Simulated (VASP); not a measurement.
Given:

```yaml
crystal:
  lattice:
    - [-0.01936, 1.93611, 1.93611]
    - [1.93611, -0.01936, 1.93611]
    - [1.91675, 1.91675, 0.00000]
  atoms:
    - { symbol: Ir, position: [0.00000, 0.00000, 0.00000] }
```

Level of theory: PBE GGA, VASP's PBE PAW potentials (set 64) (plane waves; VASP 6.6.1). Numerical set-up: 480 eV cut-off, 16×16×16 Γ-centred mesh, first-order Methfessel-Paxton smearing of 0.10 eV, potentials Ir.

Unless said otherwise, spin-orbit coupling is left out, though it shifts the bands of the heavy elements here.

Q: What does the run give for the energy per atom (σ→0), band gap (on the k-mesh) with the smallest direct gap where there is one?

A: 
| Item | Value |
|---|---|
| band gap (on the k-mesh) | none (metal, semimetal or under 0.01 eV) |
| energy per atom (σ→0) | -8.836 eV/atom |

Only differences to runs with the same potentials and settings are physical.

The compound is Ir in the fcc structure. This cell was strained or had an atom moved on purpose.
